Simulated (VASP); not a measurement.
```
Al2Pt
1.0
    0.00000     3.03475     2.92835
    3.00150     0.00000     2.92835
    3.00150     3.03475     0.00000
Al Pt
2 1
Direct
  0.25000   0.25000   0.25000
  0.75000   0.75000   0.75000
  0.98493   0.01507   0.01507
```

The base run (VASP): PBE GGA, plane waves, VASP's PBE PAW potentials (set 64). Settings: 400 eV cut-off, 8×8×8 Γ-centred mesh, first-order Methfessel-Paxton smearing of 0.10 eV, potentials Al Pt.

The base run took about 20 core-seconds. Costs are core time on shared hosts, one run each; read them as rough ratios.

Pressures at a finite cut-off, here 400 eV, hold a Pulay part, which wasn't tested here.

```
setting                                        cost over the base run  electronic steps  pressure (GPa)
---------------------------------------------  ----------------------  ----------------  --------------
GGA = 91                                         within a factor of 2                12           -1.16
IVDW = 11                                        within a factor of 2                13           -5.69
IVDW = 12                                        within a factor of 2                13           -5.57
base run                                                    reference                13           -1.62
IVDW = 13                                        within a factor of 2                13           -5.34
GGA = AM                                         within a factor of 2                14           -5.05
GGA removed, LMIXTAU = .TRUE., METAGGA = SCAN          about 10 times                34           -7.34
```

Left out are runs that failed, have no time on record or changed the cell.

The compound is PtAl2 in the fluorite structure. The cell was not relaxed at this level, it is distorted from the ideal structure.
